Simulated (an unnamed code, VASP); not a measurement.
**Cross-check of Ti3N2Cl2 between VASP and the unnamed code**

Aim: how closely do two programs agree when they are given the same cell, functional and k mesh? Of the first pair: The structure shown is the start of the unnamed-code relaxation below; VASP solves that cell, so the two are compared at the walk's first step.

Calculated with the unnamed code; plane waves, with VASP 6.6.1 beside it; PBE.

### Step 1. Set-up

The cell holds 7 atoms: 2 Cl, 3 Ti and 2 N. Cell: a = 3.050 Å, b = 3.050 Å, c = 23.200 Å, α = 90.0°, β = 90.0°, γ = 120.0°. It derives from Ti3N2. Kind MXene sheet; termination Cl; lattice typed, then relaxed in the plane. Vacuum lies along c.

### Step 2. The unnamed code: relaxation, PBE

The unnamed code runs on its default PAW (the set named soft_2) files.

The two programs are compared at the cell with which this relaxation starts, whose forces are those of its first step.

input.yaml reads:

```yaml
crystal:
  lattice:
    - [3.05, 0.0, 0.0]
    - [-1.525, 2.6413774815, 0.0]
    - [0.0, 0.0, 23.2]
  atoms:
    - { symbol: Cl, position: [0.666666667, 0.333333333, 0.676724138] }
    - { symbol: Ti, position: [0.333333333, 0.666666667, 0.603448276], spin: -0.6 }
    - { symbol: "N", position: [0.0, 0.0, 0.551724138] }
    - { symbol: Ti, position: [0.666666667, 0.333333333, 0.5], spin: -0.6 }
    - { symbol: "N", position: [0.333333333, 0.666666667, 0.448275862] }
    - { symbol: Ti, position: [0.0, 0.0, 0.396551724], spin: -0.6 }
    - { symbol: Cl, position: [0.666666667, 0.333333333, 0.323275862] }
magnetization:
  spin_polarized: true
kpoints:
  mp_grid: { grid: [12, 12, 1] }
scf:
  occupations: { method: fermi_dirac, width: 0.05 }
  n_extra_bands: 8
hamiltonian:
  xc: pbe
  pseudopotentials: { kind: paw }
output:
  forces: true
  write_potential: true
  volumetric_format: []
relax:
  f_tol: 0.03
  max_steps: 45
  cell: { fix: [c, alpha, beta] }
```

On the command line:

```
> dft run input.yaml --threads 4 --pin off --max-ram 12288MiB --backend cpu --events-out ev --progress --plain --runs-dir out
```

Numbers of over 12 decimals in the logs are rounded to 6 here.

Log:

```text
scf.n_extra_bands = 8 over 30 filled bands (N_el = 60.0): the run solves 38 bands
Engine: dft, aarch64-unknown-linux-gnu
Pseudopotentials: kind: paw
Pseudopotential: Cl, paw, valence charge 7, recommended cutoff 420 eV (normal), Cl.paw
Pseudopotential: Ti, paw, valence charge 12, recommended cutoff 420 eV (normal), Ti.paw
Pseudopotential: N, paw, valence charge 5, recommended cutoff 420 eV (normal), N.paw
Functional definition: PBE
  parameter kappa = 0.804
  parameter beta = 0.066725
  exchange = pbe_x(kappa = kappa, mu = beta*pi^2/3)
  correlation = pbe_c(beta = beta)
Crystal: 7 atoms, lattice volume = 186.904 Å³
Basis set: ecut = 420 eV, 3653 PW (Γ), exchange–correlation on 48×48×320 points (8 copies of the dense FFT grid, shifted against one another)
Bands: 38, of which v1, the nominal top of the filled ones, is band 30 counted from 1 (29 counted from 0)
Symmetry: 12 space group operations
Space group: P-3m1 (ITA 164), of the structure as read, at distance tolerance 5.7e-5 Å
Magnetic group: BNS 164.85 (UNI 1315), of the structure as read, at distance tolerance 5.7e-5 Å
k-points: 19 of 144
Non-local potential: Cl, projectors of the file, l = 0: 2, l = 1: 2, l = 2: 2
Non-local potential: Ti, projectors of the file, l = 0: 3, l = 1: 2, l = 2: 3, l = 3: 1
Non-local potential: N, projectors of the file, l = 0: 2, l = 1: 2, l = 2: 1
PAW form: soft (Blöchl's): semilocal exchange-correlation on the pseudo side does not see the compensation charge
PAW one-centre angular grid: Cl, 110 points (default); XC on 64 Gauss nodes
PAW one-centre angular grid: Ti, 590 points (default); XC on 64 Gauss nodes
PAW one-centre angular grid: N, 110 points (default); XC on 64 Gauss nodes
Initial density: superposition of atomic densities (neutral atoms: chi_scale 0, normalization atom)
Starting moments: Σ|m| = 1.8 μB on 3 of 7 sites
Initial wavefunctions: pseudopotential atomic-orbital guess
Functional: x = pbe(κ = 0.804, μ = 0.219515), c = pbe(β = 0.066725)
SCF iter   1: F=—  HF=-10444.142675 eV  |F-HF|=—  |Δ(HF+E_count)|=         —  Δρ=5.10e-2 (↑4.36e-2 ↓5.10e-2)  dr2=3.40e1  dr2_m=1.91e-1  M=-0.742 μB ∫|m|=0.885 μB  β_m=0.30  ethr=3.10e-3  ⟨swp⟩=8.1  Hψ=6865  notcnv=0
Mixer restart at iter 1: flushing history
preconditioner: auto → LDOS  [metal: Δε(μ)=0.016 eV  Ē_g=10.011 eV  σ=0.050 eV  W_gap=0.08  n_scr=16 (ndim 8)  ℏωp=16.3 eV  f_vac=0.513  D(μ)=2.95/eV (n_scr^D=12)]
spin=Collinear: LDOS preconditioning applied to the charge; magnetization (m = ρ↑ − ρ↓) channel mixes plain (no charge-response kernel on spin).
SCF iter   2: F=—  HF=-10439.196812 eV  |F-HF|=—  |Δ(HF+E_count)|=    4.95e0  Δρ=2.93e-2 (↑2.32e-2 ↓2.93e-2)  dr2=1.11e1  dr2_m=1.15e-1  M=-0.638 μB ∫|m|=0.764 μB  β_m=0.48  ethr=3.10e-3  ⟨swp⟩=3.3  Hψ=2878  notcnv=0  defer=45
SCF iter   3: F=—  HF=-10436.868875 eV  |F-HF|=—  |Δ(HF+E_count)|=    2.33e0  Δρ=6.81e-3 (↑6.81e-3 ↓6.13e-3)  dr2=1.08e-1  dr2_m=2.29e-2  M=-0.445 μB ∫|m|=0.533 μB  β_m=0.55  ethr=3.10e-3  ⟨swp⟩=4.0  Hψ=3770  notcnv=0  defer=34
SCF iter   4: F=—  HF=-10436.971383 eV  |F-HF|=—  |Δ(HF+E_count)|=         —  Δρ=5.90e-3 (↑3.91e-3 ↓5.90e-3)  dr2=4.07e-2  dr2_m=3.52e-2  M=-0.121 μB ∫|m|=0.198 μB  β_m=0.55  ethr=1.79e-4  ⟨swp⟩=4.1  Hψ=3097  notcnv=0  defer=29
SCF iter   5: F=—  HF=-10436.964669 eV  |F-HF|=—  |Δ(HF+E_count)|=   6.71e-3  Δρ=2.67e-3 (↑2.00e-3 ↓2.67e-3)  dr2=3.40e-3  dr2_m=8.60e-3  M=-0.077 μB ∫|m|=0.124 μB  β_m=0.77  ethr=6.79e-5  ⟨swp⟩=2.1  Hψ=2159  notcnv=0  defer=29
SCF iter   6: F=—  HF=-10436.967334 eV  |F-HF|=—  |Δ(HF+E_count)|=   2.67e-3  Δρ=8.19e-4 (↑8.19e-4 ↓4.95e-4)  dr2=2.77e-3  dr2_m=3.20e-4  M=-0.023 μB ∫|m|=0.039 μB  β_m=0.70  ethr=5.66e-6  ⟨swp⟩=2.6  Hψ=2977  notcnv=0  defer=29
SCF iter   7: F=—  HF=-10436.966761 eV  |F-HF|=—  |Δ(HF+E_count)|=   5.73e-4  Δρ=2.89e-4 (↑2.89e-4 ↓2.43e-4)  dr2=8.99e-5  dr2_m=1.06e-4  M=-0.013 μB ∫|m|=0.023 μB  β_m=0.85  ethr=4.62e-6  ⟨swp⟩=2.2  Hψ=2296  notcnv=0  defer=29
SCF iter   8: F=—  HF=-10436.966818 eV  |F-HF|=—  |Δ(HF+E_count)|=   5.70e-5  Δρ=7.10e-5 (↑6.40e-5 ↓7.10e-5)  dr2=1.62e-5  dr2_m=3.43e-6  M=-0.002 μB ∫|m|=0.004 μB  β_m=0.83  ethr=1.50e-7  ⟨swp⟩=2.8  Hψ=2984  notcnv=0  defer=29
SCF iter   9: F=—  HF=-10436.966828 eV  |F-HF|=—  |Δ(HF+E_count)|=   9.81e-6  Δρ=3.07e-5 (↑3.07e-5 ↓2.13e-5)  dr2=5.32e-6  dr2_m=5.33e-7  M=-0.000 μB ∫|m|=0.001 μB  β_m=0.78  ethr=2.70e-8  ⟨swp⟩=2.3  Hψ=2603  notcnv=0  defer=29
SCF iter  10: F=—  HF=-10436.966827 eV  |F-HF|=—  |Δ(HF+E_count)|=   6.77e-7  Δρ=1.59e-5 (↑1.59e-5 ↓8.78e-6)  dr2=1.15e-6  dr2_m=7.54e-8  M=-0.000 μB ∫|m|=0.000 μB  β_m=0.73  ethr=8.87e-9  ⟨swp⟩=2.1  Hψ=2048  notcnv=0  defer=29
SCF iter  11: F=—  HF=-10436.966827 eV  |F-HF|=—  |Δ(HF+E_count)|=   5.38e-8  Δρ=2.91e-6 (↑2.20e-6 ↓2.91e-6)  dr2=1.35e-8  dr2_m=8.15e-9  M=-0.000 μB ∫|m|=0.000 μB  β_m=0.80  ethr=1.91e-9  ⟨swp⟩=2.5  Hψ=2696  notcnv=0  defer=29
[...]
SCF iter   4: F=—  HF=-10437.233714 eV  |F-HF|=—  |Δ(HF+E_count)|=   3.95e-6  Δρ=5.18e-7 (↑5.18e-7 ↓5.15e-7)  dr2=1.65e-9  dr2_m=7.80e-13  M=0.000 μB ∫|m|=0.000 μB  β_m=0.58  ethr=6.77e-12  ⟨swp⟩=3.2  Hψ=3088  notcnv=0
SCF iter   5: F=—  HF=-10437.233714 eV  |F-HF|=—  |Δ(HF+E_count)|=   2.81e-8  Δρ=2.22e-7 (↑2.22e-7 ↓2.17e-7)  dr2=2.76e-10  dr2_m=5.29e-13  M=0.000 μB ∫|m|=0.000 μB  β_m=0.79  ethr=2.74e-12  ⟨swp⟩=2.1  Hψ=2046  notcnv=0
SCF iter   6: F=—  HF=-10437.233714 eV  |F-HF|=—  |Δ(HF+E_count)|=   4.70e-8  Δρ=2.66e-8 (↑2.66e-8 ↓2.52e-8)  dr2=9.65e-12  dr2_m=1.09e-13  M=0.000 μB ∫|m|=0.000 μB  β_m=0.68  ethr=1.00e-12  ⟨swp⟩=3.2  Hψ=2989  notcnv=0
SCF iter   7: F=-10437.233714 eV  HF=-10437.233714 eV  |F-HF|=0.00e0  |Δ(HF+E_count)|=  8.51e-10  Δρ=2.80e-8 (↑2.80e-8 ↓2.35e-8)  dr2=1.02e-11  dr2_m=3.39e-14  M=0.000 μB ∫|m|=0.000 μB  ethr=1.00e-12  ⟨swp⟩=7.3  Hψ=7465  notcnv=0
the starting moments were not kept: the SCF closed with an absolute magnetisation of 6.6e-7 μB, where they sum to 1.8 μB in size (3 sites). That is at most 0.1 of that sum. Measured as dr2_m measures the in/out step, that magnetisation stands 6.5e-14 eV from none, at or under the dr2_threshold of 7.0e-11 eV: it is no larger than a step whose dr2_m would equal this threshold.
SCF 13 converged in 7 iterations: F = -10437.233714 eV  dr2 = 1.02e-11
relax step  13: F+E_penalty+E_count = -10437.23371412 eV  Δ(F+E_penalty+E_count) = -2.608e-4 eV  max|allowed force component| = 1.567e-2 eV/Å  Δτ_max = 0.0000 Å  P = +0.032 GPa  Ω = 204.155 Å³  fix = [c, alpha, beta]  reactions: c +0.004 GPa  stress off target by 4.53e-2 GPa on what of the cell is left free  SCF on the basis re-selected at this cell (its energy is not comparable with the rows above)  (7 SCF iters)
basis re-selected at this cell: Δ(F+E_penalty+E_count) = -2.608e-4 eV, ΔP = +0.000 GPa vs the last step (what re-selecting the basis moved, of the pressure what is left beyond the Pulay correction that the steps carried, after the strain that the cell walked since its last selection, with what the two solves' SCF thresholds leave and, on support functions, any second-order correction that the steps lacked; it is no m [...]
WARN: The output density's exchange-correlation potential varies sharply where the density is thin. Do not read a vacuum level from v_tot or v_xc, or from such a field of the output density. On a cell that repeats whose density bears no net charge and no dipole along the vacuum's axis use v_es (v_loc + v_h of the components); under efield.dipole_correction with no amplitude use v_es + v_field, which holds any externa [...]
SCF converged after 7 iterations
Magnetization: 0.0000 μB (30.0000 up, 30.0000 down)
Absolute magnetization: 0.0000 μB (∫|ρ↑−ρ↓|, with the PAW one-centre terms)
Spin contamination: 0.0000 ħ² per cell (⟨S²⟩ above its minimum at these occupations)
Per-site moments (μB) at R_I (Å): [(-6.735683807973198e-9, 1.042419), (1.366994092303282e-7, 0.848048), (-1.8732200102515474e-8, 0.848048), (-1.4333649663343795e-7, 0.915853), (-1.8732200067525592e-8, 0.848048), (1.3669940919834468e-7, 0.848048), (-6.735683883336799e-9, 1.042419)]
Free energy (F): -10437.233714 eV
Harris-Foulkes:  -10437.233714 eV  (|F-HF|=0.00e0)
Internal energy: -10437.215469 eV  (E = F + TS)
E sigma→0 (E₀):  -10437.224592 eV
Entropy (-TS):   -0.018245 eV (-2.606 meV/atom)
Fermi energy:    3.517315 eV
--- Per-component energies (eV) ---
  E_band       = -1014.586879
  E_kinetic    = 1408.683352
  E_local      = -61612.951263  (includes V_loc(G=0)·N_el)
  E_nonlocal   = 169.452076
  E_hartree    = 30166.316982
  E_xc         = -631.859037
  E_vxc        = -769.718175  (∫ρ·V_xc dr)
  E_paw        = -4714.743450  (= ΣΔE_a)
  E_vpaw       = -542.687337  (= ΣTr[D̂ρ^β])
  E_aug_tail   = 0.000758  (compensation charges beyond the density's cutoff)
  E_ewald      = 24777.885113
  E_smearing   = -0.018245  (= −TS)
  E_closure    = -0.000000  (closes the sum)
  Σ components = -10437.233714   (vs F -10437.233714, Δ=0.00e0)
--- Forces (eV/Å), atoms counted from 1 ---
  atom   1  Cl    -0.00000000    -0.00000000    -0.00965791
  atom   2  Ti    -0.00000000     0.00000000     0.01567029
  atom   3  N     -0.00000000    -0.00000000     0.00530845
  atom   4  Ti     0.00000000     0.00000000     0.00000000
  atom   5  N     -0.00000000     0.00000000    -0.00530845
  atom   6  Ti     0.00000000    -0.00000000    -0.01567029
  atom   7  Cl     0.00000000     0.00000000     0.00965791
  max |Σ_I F_I| component: 1.39e-17 eV/Å
--- Stress (GPa, compression-positive) ---
        0.045278       0.000000       0.000000
       -0.000000       0.045278       0.000000
        0.000000       0.000000       0.004240
  P = ⅓ Tr σ = 0.0316 GPa (0.316 kbar)
--- Band table (eV; the first three rows and the last of 38) ---
  k-point 0 ↑: bands = [... 26 lower, 0.6334, 0.6334, 2.5165, 2.5165, 3.6448, 3.6669, 3.6669, 4.3795, ... 4 higher]
  k-point 1 ↑: bands = [... 26 lower, 0.2910, 0.4855, 2.4286, 2.6498, 3.3528, 3.7541, 3.9660, 4.1200, ... 4 higher]
  k-point 2 ↑: bands = [... 26 lower, 0.0465, 0.1770, 2.0846, 2.9689, 3.2320, 3.9493, 3.9938, 4.1242, ... 4 higher]
  k-point 18 ↓: bands = [... 26 lower, -1.1195, -1.1195, 3.1867, 3.1867, 3.2380, 3.8809, 4.3057, 4.3057, ... 4 higher]
--- Relaxed structure (11 steps of the walk, 9 accepted, 2 SCFs on fresh bases) ---
  F+E_penalty+E_count = -10437.23371412 eV   max|allowed force component| = 1.567e-2 eV/Å   (the final SCF, on the basis selected at the relaxed cell)
  cell:  # Å, volume = 204.1553 Å³
    - [3.187653, 0, 0]
    - [-1.593827, 2.760589, 0]
    - [0, 0, 23.2]
  atoms:
    - { symbol: Cl, position: [0.666667, 0.333333, 0.667673] }
    - { symbol: Ti, position: [0.333333, 0.666667, 0.593028] }
    - { symbol: N, position: [1.310235580397929e-17, -2.907726968487035e-17, 0.553533] }
    - { symbol: Ti, position: [0.666667, 0.333333, 0.5] }
    - { symbol: N, position: [0.333333, 0.666667, 0.446467] }
    - { symbol: Ti, position: [1.7950833003679502e-17, -2.907726968487035e-17, 0.406972] }
    - { symbol: Cl, position: [0.666667, 0.333333, 0.332327] }
```

Elapsed: 70 s, on 4 threads of Arm Neoverse V2, shared host; peak memory 0.78 GiB.

(Continued in part 2 of 2.)

[Lines on the potential files, build, host, timing and source positions are cut from VASP's logs without a mark.]

[Logs are printed without paths, hosts, clocks, repeated set-up lines and the standing remarks that a program may print on its own settings, such as how far it seeks lower states.]

[Hosts, paths, dates, database ids (printed as entryN), source tags and the programs' standing remarks are cut or masked in the printed files.]

[VASP runs that did not converge can be left out without a line of their own.]
